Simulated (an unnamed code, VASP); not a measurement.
# TiO2: VASP beside the unnamed code, part 2 of 3

Aim: how closely do two programs agree when they are given the same cell, functional and k mesh? The cell is taken from a series of runs on this material, whose earlier steps may have relaxed, scaled, displaced or heated it; both programs get it as it stands.

VASP 6.6.1 and the unnamed code.

So far: The structure; the unnamed code: zone-centre phonons, PBE, pair 1.

### Step 3. VASP: zone-centre phonons, PBE, pair 1

Level of this step: PBE, no spin polarisation; plane waves and PAW (Ti_sv, O) (VASP).

The same cell, functional and mesh now go to VASP, with its own data sets.

Lines of VASP's logs that name or quote its potential files are left out.

INCAR

```
SYSTEM = TiO2
PREC = Accurate
ENCUT = 600
EDIFF = 1E-08
NELM = 120
ISMEAR = 0
SIGMA = 0.01
LREAL = .FALSE.
ALGO = Normal
GGA = PE
NBANDS = 18
LASPH = .TRUE.
LORBIT = 11
LWAVE = .FALSE.
LCHARG = .FALSE.
ISIF = 2
IBRION = 8
GGA_COMPAT = .FALSE.
EFERMI = MIDGAP
NELMDL = -8
KPAR = 2
```

POSCAR

```
TiO2
1.0
    2.9969163761      0.0000000000      0.0000000000
   -1.4984581880      2.4955824180      0.0000000000
    0.0000000000      0.0000000000     28.7000000000
Ti O
1 2
Direct
    0.3342094061      0.6684188122      0.3484320557
    0.6662286302      0.3324572605      0.3874546568
    0.6662286302      0.3324572605      0.3094094546
```

KPOINTS

```
Automatic mesh
0
Gamma
12 12 1
0 0 0
```

The projector-augmented-wave data sets are Ti_sv and O (PBE family, release 64).

Started as:

```sh
> mpirun -np 2 vasp_std
```

Numbers of over 12 decimals in the logs are rounded to 6 here.

Log:

```text
[banner, memory and clock lines left out]
running    2 mpi-ranks, on    1 nodes
 distrk:  each k-point on    1 cores,    2 groups
 distr:  one band on    1 cores,    1 groups

 POSCAR found type information on POSCAR TiO
 POSCAR found :  2 types and       3 ions
 LDA part: xc-table for (Slater+PW92), standard interpolation
 POSCAR, INCAR and KPOINTS ok, starting setup
 FFT: planning ... GRIDC
 FFT: planning ... GRID_SOFT
 FFT: planning ... GRID
 WAVECAR not read
 entering main loop
       N       E                     dE             d eps       ncg     rms          rms(c)
DAV:   1     0.237015071618E+03    0.23702E+03   -0.12322E+04  1900   0.118E+03
DAV:   2     0.547501641622E+01   -0.23154E+03   -0.22360E+03  2106   0.300E+02
DAV:   3    -0.320322276301E+02   -0.37507E+02   -0.37337E+02  2372   0.124E+02
DAV:   4    -0.335369549583E+02   -0.15047E+01   -0.15022E+01  2204   0.244E+01
DAV:   5    -0.336308149349E+02   -0.93860E-01   -0.93835E-01  2264   0.453E+00
DAV:   6    -0.336323025898E+02   -0.14877E-02   -0.14876E-02  2124   0.648E-01
DAV:   7    -0.336323463245E+02   -0.43735E-04   -0.43734E-04  2344   0.946E-02
DAV:   8    -0.336323466630E+02   -0.33846E-06   -0.33843E-06  2154   0.984E-03    0.205E+01
DAV:   9    -0.277202141819E+02    0.59121E+01   -0.69770E+01  1918   0.791E+01    0.203E+01
DAV:  10    -0.266447550427E+02    0.10755E+01   -0.60673E+01  1878   0.599E+01    0.974E+00
DAV:  11    -0.252334559142E+02    0.14113E+01   -0.29722E+00  1770   0.198E+01    0.346E+00
DAV:  12    -0.250918898136E+02    0.14157E+00   -0.88712E-01  2246   0.790E+00    0.152E+00
DAV:  13    -0.250990809145E+02   -0.71911E-02   -0.96156E-02  1830   0.290E+00    0.543E-01
DAV:  14    -0.250989074420E+02    0.17347E-03   -0.10822E-02  1900   0.804E-01    0.610E-01
[...]
DAV:  24    -0.250938432210E+02   -0.78991E-05   -0.59352E-07  1812   0.546E-03    0.583E-04
DAV:  25    -0.250938459267E+02   -0.27056E-05   -0.20594E-07  2126   0.346E-03    0.873E-04
DAV:  26    -0.250938473349E+02   -0.14083E-05   -0.15868E-07  1800   0.348E-03    0.458E-04
DAV:  27    -0.250938480415E+02   -0.70661E-06   -0.34712E-08  1634   0.158E-03    0.124E-04
DAV:  28    -0.250938482414E+02   -0.19987E-06   -0.31211E-09  1318   0.419E-04    0.478E-05
DAV:  29    -0.250938483268E+02   -0.85359E-07   -0.63469E-10  1130   0.243E-04    0.501E-05
DAV:  30    -0.250938483459E+02   -0.19101E-07    0.28432E-11  1018   0.128E-04    0.137E-05
DAV:  31    -0.250938483544E+02   -0.85865E-08    0.11189E-10  1004   0.679E-05
   1 F= -.25093848E+02 E0= -.25093848E+02  d E =0.000000E+00
 Linear response reoptimize wavefunctions to high precision
DAV:   1    -0.250938483614E+02   -0.70017E-08    0.17177E-10  1138   0.378E-05
DAV:   2    -0.250938483614E+02    0.14552E-10    0.20925E-10  1000   0.138E-05
 Linear response DOF=           6
 Linear response progress:
  Degree of freedom:   1/  6
       N       E                     dE             d eps       ncg     rms          rms(c)
RMM:   1    -0.710116522777E+00   -0.71012E+00    0.68112E+00  2755   0.124E+02
RMM:   2    -0.687866822572E+00    0.22250E-01   -0.14418E-01  4381   0.348E+00    0.264E-01
RMM:   3    -0.684929873422E+00    0.29369E-02   -0.22612E-02  5087   0.925E-01    0.144E-01
RMM:   4    -0.683976686726E+00    0.95319E-03   -0.13534E-02  5453   0.474E-01    0.271E-02
RMM:   5    -0.684823758739E+00   -0.84707E-03   -0.23038E-03  5814   0.182E-01    0.240E-02
RMM:   6    -0.685756477705E+00   -0.93272E-03   -0.24009E-04  5406   0.707E-02    0.890E-03
RMM:   7    -0.686021815995E+00   -0.26534E-03   -0.73710E-05  5634   0.376E-02    0.363E-03
RMM:   8    -0.685972225056E+00    0.49591E-04   -0.14897E-05  5846   0.177E-02    0.898E-04
RMM:   9    -0.685920020427E+00    0.52205E-04   -0.29490E-06  5859   0.967E-03    0.171E-03
RMM:  10    -0.685967493766E+00   -0.47473E-04   -0.22905E-06  5541   0.573E-03    0.590E-04
RMM:  11    -0.685989586091E+00   -0.22092E-04   -0.10620E-06  5871   0.354E-03    0.644E-05
RMM:  12    -0.685995484020E+00   -0.58979E-05   -0.28881E-06  6260   0.220E-03    0.119E-04
RMM:  13    -0.685995557439E+00   -0.73420E-07   -0.27034E-06  6291   0.142E-03    0.832E-05
[...]
RMM:  10    -0.654207896981E+00   -0.35428E-04   -0.27780E-06  3336   0.643E-03    0.773E-04
RMM:  11    -0.654244497573E+00   -0.36601E-04   -0.14256E-06  3205   0.384E-03    0.225E-04
RMM:  12    -0.654238226971E+00    0.62706E-05   -0.18218E-06  3612   0.215E-03    0.703E-05
RMM:  13    -0.654239086685E+00   -0.85971E-06   -0.44622E-07  3466   0.126E-03    0.619E-05
RMM:  14    -0.654241911021E+00   -0.28243E-05   -0.79170E-07  3449   0.819E-04    0.176E-05
RMM:  15    -0.654242374571E+00   -0.46355E-06   -0.18121E-07  3632   0.525E-04    0.132E-05
RMM:  16    -0.654243940758E+00   -0.15662E-05   -0.12634E-07  3277   0.390E-04    0.434E-05
RMM:  17    -0.654243022536E+00    0.91822E-06   -0.12435E-07  3400   0.278E-04    0.129E-05
RMM:  18    -0.654242611681E+00    0.41085E-06   -0.99988E-08  3420   0.206E-04    0.293E-06
RMM:  19    -0.654242660852E+00   -0.49170E-07   -0.81811E-08  3573   0.149E-04    0.370E-06
RMM:  20    -0.654242602398E+00    0.58454E-07   -0.23795E-08  3455   0.116E-04    0.582E-06
RMM:  21    -0.654242590991E+00    0.11406E-07   -0.32053E-08  3443   0.895E-05    0.809E-06
[...]
RMM:  19    -0.988380070530E+00    0.11383E-07    0.10540E-06  3277   0.126E-04    0.429E-06
RMM:  20    -0.988380003742E+00    0.66788E-07    0.32270E-07  3366   0.725E-05    0.164E-06
RMM:  21    -0.988380037072E+00   -0.33330E-07    0.30829E-07  3478   0.438E-05    0.116E-06
RMM:  22    -0.988380037214E+00   -0.14167E-09    0.13905E-09  3266   0.300E-05    0.684E-07
 first order change of Fermi-energy  -0.49694E-03
 force on displaced ion       1 direction 3 :  -0.000  -0.000 -22.737
 Linear response progress:
  Degree of freedom:   4/  6
       N       E                     dE             d eps       ncg     rms          rms(c)
RMM:   1    -0.366099894684E+00   -0.36610E+00    0.17219E-01  5919   0.375E+00
RMM:   2    -0.354409314504E+00    0.11691E-01   -0.12886E-02  4995   0.904E-01    0.188E-01
RMM:   3    -0.356244482265E+00   -0.18352E-02   -0.29726E-03  5848   0.306E-01    0.100E-01
RMM:   4    -0.358129661101E+00   -0.18852E-02   -0.86552E-04  5744   0.191E-01    0.243E-02
RMM:   5    -0.358395355300E+00   -0.26569E-03   -0.38659E-04  6539   0.875E-02    0.594E-03
RMM:   6    -0.358388256642E+00    0.70987E-05   -0.70271E-05  6644   0.392E-02    0.402E-03
RMM:   7    -0.358377312046E+00    0.10945E-04   -0.32372E-05  6566   0.196E-02    0.299E-03
RMM:   8    -0.358372907498E+00    0.44045E-05   -0.32259E-05  6473   0.111E-02    0.881E-04
RMM:   9    -0.358379679594E+00   -0.67721E-05   -0.15245E-05  6623   0.600E-03    0.305E-04
RMM:  10    -0.358382276972E+00   -0.25974E-05   -0.53483E-06  6770   0.334E-03    0.101E-04
RMM:  11    -0.358382408370E+00   -0.13140E-06   -0.37234E-06  6715   0.186E-03    0.832E-05
RMM:  12    -0.358382143997E+00    0.26437E-06   -0.22137E-06  6697   0.108E-03    0.548E-05
RMM:  13    -0.358381811864E+00    0.33213E-06   -0.13848E-06  6694   0.621E-04    0.216E-05
RMM:  14    -0.358381909555E+00   -0.97691E-07   -0.64188E-07  6848   0.362E-04    0.256E-05
RMM:  15    -0.358381856641E+00    0.52914E-07   -0.30515E-07  6695   0.211E-04    0.839E-06
RMM:  16    -0.358381824644E+00    0.31997E-07   -0.25121E-07  6773   0.125E-04    0.543E-06
RMM:  17    -0.358381832078E+00   -0.74343E-08   -0.13198E-07  6591   0.740E-05    0.723E-06
RMM:  18    -0.358381829779E+00    0.22988E-08   -0.27303E-08  6876   0.432E-05    0.475E-06
 first order change of Fermi-energy  -0.26823E-04
 force on displaced ion       2 direction 1 :   0.714   0.080  -0.003
 Linear response progress:
  Degree of freedom:   5/  6
       N       E                     dE             d eps       ncg     rms          rms(c)
RMM:   1    -0.367181501571E+00   -0.36718E+00    0.15524E-01  3439   0.381E+00
RMM:   2    -0.353796400993E+00    0.13385E-01   -0.14025E-02  2915   0.941E-01    0.195E-01
RMM:   3    -0.355677575663E+00   -0.18812E-02   -0.31940E-03  3374   0.312E-01    0.106E-01
RMM:   4    -0.357611047973E+00   -0.19335E-02   -0.97995E-04  3327   0.198E-01    0.370E-02
RMM:   5    -0.357801574658E+00   -0.19053E-03   -0.37008E-04  3575   0.102E-01    0.242E-02
RMM:   6    -0.357927634739E+00   -0.12606E-03   -0.11137E-04  3548   0.577E-02    0.574E-03
RMM:   7    -0.357880604748E+00    0.47030E-04   -0.41330E-05  3822   0.312E-02    0.215E-03
RMM:   8    -0.357894143058E+00   -0.13538E-04   -0.11458E-05  3864   0.156E-02    0.898E-04
RMM:   9    -0.357902089913E+00   -0.79469E-05   -0.26142E-06  3875   0.811E-03    0.265E-04
RMM:  10    -0.357900824089E+00    0.12658E-05   -0.10372E-06  3921   0.438E-03    0.235E-04
RMM:  11    -0.357900302546E+00    0.52154E-06   -0.77916E-07  3847   0.245E-03    0.135E-04
RMM:  12    -0.357899661027E+00    0.64152E-06   -0.14171E-07  3835   0.145E-03    0.587E-05
RMM:  13    -0.357899095926E+00    0.56510E-06   -0.64761E-07  3854   0.817E-04    0.339E-05
RMM:  14    -0.357899269433E+00   -0.17351E-06   -0.66246E-08  3830   0.490E-04    0.264E-05
RMM:  15    -0.357899245593E+00    0.23839E-07   -0.91955E-08  3841   0.280E-04    0.765E-06
RMM:  16    -0.357899187563E+00    0.58030E-07    0.16357E-07  3635   0.178E-04    0.972E-06
RMM:  17    -0.357899190283E+00   -0.27199E-08   -0.31299E-08  3901   0.101E-04    0.659E-06
 first order change of Fermi-energy   0.27932E+00
 force on displaced ion       2 direction 2 :   0.000   0.732  -0.841
 Linear response progress:
  Degree of freedom:   6/  6
       N       E                     dE             d eps       ncg     rms          rms(c)
RMM:   1    -0.422023802737E+00   -0.42202E+00    0.12494E-01  3332   0.376E+00
RMM:   2    -0.405418407331E+00    0.16605E-01   -0.15686E-02  3017   0.896E-01    0.263E-01
RMM:   3    -0.406355915539E+00   -0.93751E-03   -0.21217E-03  3056   0.292E-01    0.155E-01
RMM:   4    -0.407047031765E+00   -0.69112E-03   -0.13956E-03  2917   0.264E-01    0.139E-01
RMM:   5    -0.407522258120E+00   -0.47523E-03   -0.52989E-04  3011   0.163E-01    0.214E-02
RMM:   6    -0.407349880918E+00    0.17238E-03   -0.16485E-04  3463   0.737E-02    0.877E-03
RMM:   7    -0.407350664884E+00   -0.78397E-06   -0.46667E-05  3799   0.342E-02    0.975E-03
RMM:   8    -0.407360334458E+00   -0.96696E-05   -0.86444E-06  3798   0.157E-02    0.123E-02
RMM:   9    -0.407285536523E+00    0.74798E-04   -0.34491E-06  3309   0.171E-02    0.498E-03
RMM:  10    -0.407282498202E+00    0.30383E-05   -0.36218E-06  3242   0.956E-03    0.206E-03
RMM:  11    -0.407270924829E+00    0.11573E-04   -0.76678E-06  3439   0.638E-03    0.197E-03
RMM:  12    -0.407261810394E+00    0.91144E-05   -0.75083E-06  3360   0.434E-03    0.166E-03
RMM:  13    -0.407253661881E+00    0.81485E-05   -0.67246E-06  3531   0.256E-03    0.107E-03
RMM:  14    -0.407251062086E+00    0.25998E-05    0.36336E-06  3355   0.206E-03    0.196E-04
RMM:  15    -0.407249143261E+00    0.19188E-05   -0.25648E-06  3637   0.121E-03    0.248E-04
RMM:  16    -0.407248003957E+00    0.11393E-05    0.15428E-06  3542   0.677E-04    0.980E-05
RMM:  17    -0.407247752682E+00    0.25127E-06    0.43649E-08  3834   0.338E-04    0.111E-04
RMM:  18    -0.407247505523E+00    0.24716E-06    0.69519E-07  3319   0.384E-04    0.582E-05
RMM:  19    -0.407247438138E+00    0.67384E-07    0.71410E-07  3638   0.158E-04    0.261E-05
RMM:  20    -0.407247304268E+00    0.13387E-06    0.15000E-07  3569   0.107E-04    0.506E-06
RMM:  21    -0.407247228277E+00    0.75990E-07    0.51735E-08  3654   0.617E-05    0.435E-06
RMM:  22    -0.407247219028E+00    0.92491E-08    0.28712E-08  3467   0.462E-05    0.401E-06
 first order change of Fermi-energy  -0.21741E+01
 force on displaced ion       2 direction 3 :  -0.000  -0.770 -20.626
 Linear response finished
```

OUTCAR, selected parts (step 3):

```text
ion  position               nearest neighbor table
   1  0.334  0.668  0.348-   2 2.00   3 2.00   2 2.05   3 2.05   2 2.05   3 2.05
   2  0.666  0.332  0.387-   1 2.00   1 2.05   1 2.05
   3  0.666  0.332  0.309-   1 2.00   1 2.05   1 2.05

  LATTYP: Found a base centered orthorhombic cell.
 ALAT       =     2.9969163761
 B/A-ratio  =     1.6654334688
 C/A-ratio  =     9.5765101185

 Subroutine GETGRP returns: Found  4 space group operations
 (whereof  2 operations were pure point group operations)

The static configuration has the point symmetry C_1h.
 The point group associated with its full space group is C_2v.

 Found     43 irreducible k-points:

   k-points           NKPTS =     43   k-points in BZ     NKDIM =     43   number of bands    NBANDS=     18

   dimension x,y,z NGX =    24 NGY =   24 NGZ =  240
   dimension x,y,z NGXF=    48 NGYF=   48 NGZF=  480

   ENCUT  =  600.0 eV  44.10 Ry    6.64 a.u.   5.99  5.81 57.32*2*pi/ulx,y,z

   NELECT =      24.0000    total number of electrons

 k-points in reciprocal lattice and weights: Automatic mesh
   0.00000000  0.00000000  0.00000000       0.007
   0.08333333 -0.00000000  0.00000000       0.028
   0.16666667  0.00000000  0.00000000       0.028
   0.25000000 -0.00000000  0.00000000       0.028
   0.33333333  0.00000000  0.00000000       0.028
   0.41666667  0.00000000  0.00000000       0.028
   0.50000000 -0.00000000  0.00000000       0.014
   0.00000000  0.08333333  0.00000000       0.014
   0.08333333  0.08333333  0.00000000       0.028
[...]
0.16666667  0.41666667  0.00000000       0.014
   0.00000000  0.50000000  0.00000000       0.007

 average (electrostatic) potential at core
       1 -87.5451       2 -80.6022       3 -80.6022

  Total       -2.6757628     -1.1901566      0.0601031     -0.0000000      0.0000000      0.0000000
  in kB      -19.9723766     -8.8835438      0.4486207     -0.0000000      0.0000000      0.0000000
  external PRESSURE =      -9.4690999 kB  Pullay stress =       0.0000000 kB

  energy-cutoff  :      600.00
  volume of cell :      214.65
      direct lattice vectors                 reciprocal lattice vectors
     2.996916376  0.000000000  0.000000000     0.333676311  0.200354032  0.000000000
    -1.498458188  2.495582418  0.000000000     0.000000000  0.400708064  0.000000000
     0.000000000  0.000000000 28.700000000     0.000000000  0.000000000  0.034843206

 POSITION                                       TOTAL-FORCE (eV/Angst)
 -----------------------------------------------------------------------------------
      0.00000      1.66809     10.00000        -0.000000     -0.018518      0.000000
      1.49846      0.82967     11.11995         0.000000      0.009259      0.062907
      1.49846      0.82967      8.88005         0.000000      0.009259     -0.062907
 -----------------------------------------------------------------------------------
    total drift:                                0.000001     -0.000304      0.000014

 Eigenvectors and eigenvalues of the dynamical matrix
 ----------------------------------------------------

   1 f  =   21.381414 THz   134.343385 2PiTHz  713.207193 cm-1    88.426382 meV
             X         Y         Z           dx          dy          dz
      0.000000  1.668094 10.000000     0.000000    0.029959   -0.000000
      1.498458  0.829674 11.119949    -0.000000   -0.026108   -0.706307
      1.498458  0.829674  8.880051    -0.000000   -0.026108    0.706307

   2 f  =   17.042222 THz   107.079437 2PiTHz  568.467324 cm-1    70.480934 meV
             X         Y         Z           dx          dy          dz
      0.000000  1.668094 10.000000     0.000000   -0.000000    0.632337
      1.498458  0.829674 11.119949    -0.000000   -0.029361   -0.547004
      1.498458  0.829674  8.880051     0.000000    0.029361   -0.547004

   3 f  =   11.548677 THz    72.562478 2PiTHz  385.222399 cm-1    47.761469 meV
             X         Y         Z           dx          dy          dz
      0.000000  1.668094 10.000000    -0.000000   -0.632156   -0.000000
      1.498458  0.829674 11.119949     0.000000    0.546863   -0.033621
      1.498458  0.829674  8.880051     0.000000    0.546863    0.033621

   4 f  =   11.157113 THz    70.102209 2PiTHz  372.161234 cm-1    46.142091 meV
             X         Y         Z           dx          dy          dz
      0.000000  1.668094 10.000000    -0.633259    0.000000   -0.000000
      1.498458  0.829674 11.119949     0.547258   -0.000000    0.000000
      1.498458  0.829674  8.880051     0.547258   -0.000000   -0.000000

   5 f  =    0.001504 THz     0.009451 2PiTHz    0.050175 cm-1     0.006221 meV
             X         Y         Z           dx          dy          dz
      0.000000  1.668094 10.000000     0.000000   -0.000000   -0.774252
      1.498458  0.829674 11.119949     0.000000   -0.000126   -0.447512
      1.498458  0.829674  8.880051     0.000000    0.000126   -0.447512

   6 f/i=    0.003838 THz     0.024114 2PiTHz    0.128017 cm-1     0.015872 meV
             X         Y         Z           dx          dy          dz
      0.000000  1.668094 10.000000     0.000000    0.774262   -0.000000
      1.498458  0.829674 11.119949     0.000000    0.447504   -0.000121
      1.498458  0.829674  8.880051     0.000000    0.447504    0.000121

   7 f/i=    0.004736 THz     0.029760 2PiTHz    0.157993 cm-1     0.019589 meV
             X         Y         Z           dx          dy          dz
      0.000000  1.668094 10.000000     0.773940   -0.000000    0.000000
      1.498458  0.829674 11.119949     0.447782   -0.000000    0.000000
      1.498458  0.829674  8.880051     0.447782   -0.000000    0.000000

   8 f/i=    9.816359 THz    61.678001 2PiTHz  327.438484 cm-1    40.597180 meV
             X         Y         Z           dx          dy          dz
      0.000000  1.668094 10.000000     0.000000   -0.000000    0.000000
      1.498458  0.829674 11.119949    -0.707107    0.000000   -0.000000
      1.498458  0.829674  8.880051     0.707107   -0.000000   -0.000000

   9 f/i=   10.170223 THz    63.901397 2PiTHz  339.242131 cm-1    42.060645 meV
             X         Y         Z           dx          dy          dz
      0.000000  1.668094 10.000000    -0.000000   -0.000000    0.026141
      1.498458  0.829674 11.119949     0.000000    0.706497   -0.022812
      1.498458  0.829674  8.880051    -0.000000   -0.706497   -0.022812

 ELASTIC MODULI CONTR FROM IONIC RELAXATION (kBar)
 Direction    XX          YY          ZZ          XY          YZ          ZX
 --------------------------------------------------------------------------------
 XX         -14.9656    -15.0763    -75.6706     -0.0000      0.0000      0.0000
 YY         -15.0763    -15.5433    -84.1033     -0.0000      0.0000      0.0000
 ZZ         -75.6706    -84.1033   -556.9696     -0.0000      0.0000      0.0000
 XY          -0.0000     -0.0000     -0.0000     -7.0055     -0.0000     -0.0000
 YZ           0.0000      0.0000      0.0000     -0.0000     -0.6034     -0.0000
 ZX           0.0000      0.0000      0.0000     -0.0000     -0.0000      0.0000
 --------------------------------------------------------------------------------
```

### Step 4. Side by side

Known differences besides the potentials themselves: fixed occupations in the unnamed code, narrow Gaussian smearing in VASP; the unnamed code cuts the interaction across the vacuum, VASP repeats the sheet without a dipole correction; the cutoff is 420 eV in the unnamed code and 600 eV in VASP. Total energies have different zeros and are not compared.

The two programs side by side:

```tsv
quantity	unnamed code	VASP	difference
optical mode 1 (imaginary, printed as negative) (cm⁻¹)	-340.8	-339.2	-1.6
optical mode 2 (imaginary, printed as negative) (cm⁻¹)	-330.1	-327.4	-2.7
optical mode 3 (cm⁻¹)	366.1	372.2	-1.62 %
optical mode 4 (cm⁻¹)	379.0	385.2	-1.62 %
optical mode 5 (cm⁻¹)	569.9	568.5	+0.24 %
optical mode 6 (cm⁻¹)	713.0	713.2	-0.02 %
```

Modes are paired by rising frequency, not by their patterns, so a pair may set unlike modes beside each other; they are those without the splitting of longitudinal modes. Where the cell holds vacuum, a pressure given here is an average over it and none of the material.

[end of part 2 of 3]

[Lines on the potential files, build, host, timing and source positions are cut from VASP's logs without a mark.]

[Logs are printed without paths, hosts, clocks, repeated set-up lines and the standing remarks that a program may print on its own settings, such as how far it seeks lower states.]

[Hosts, paths, dates, database ids (printed as entryN), source tags and the programs' standing remarks are cut or masked in the printed files.]

[VASP runs that did not converge can be left out without a line of their own.]
